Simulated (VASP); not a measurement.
These are LDA (Ceperley-Alder, Perdew-Zunger), VASP's LDA PAW potentials (set 64) (plane waves; VASP) values and carry that method's errors. Each cell was relaxed at this level.

**Question.** Which of these has an unstable (imaginary) mode at Γ?
A. CaF2, Fm-3m (225)
B. KTaO3, Pm-3m (221)
C. BaTiO3, P4mm (99)
D. SrGaGeH, P3m1 (156)

**Answer.** C, BaTiO3, P4mm (99). Its optical Γ-point modes are 84i (×2), 180, 184 (×2), 286, 295, 296 (×2), 478 (×2), 512 cm⁻¹.
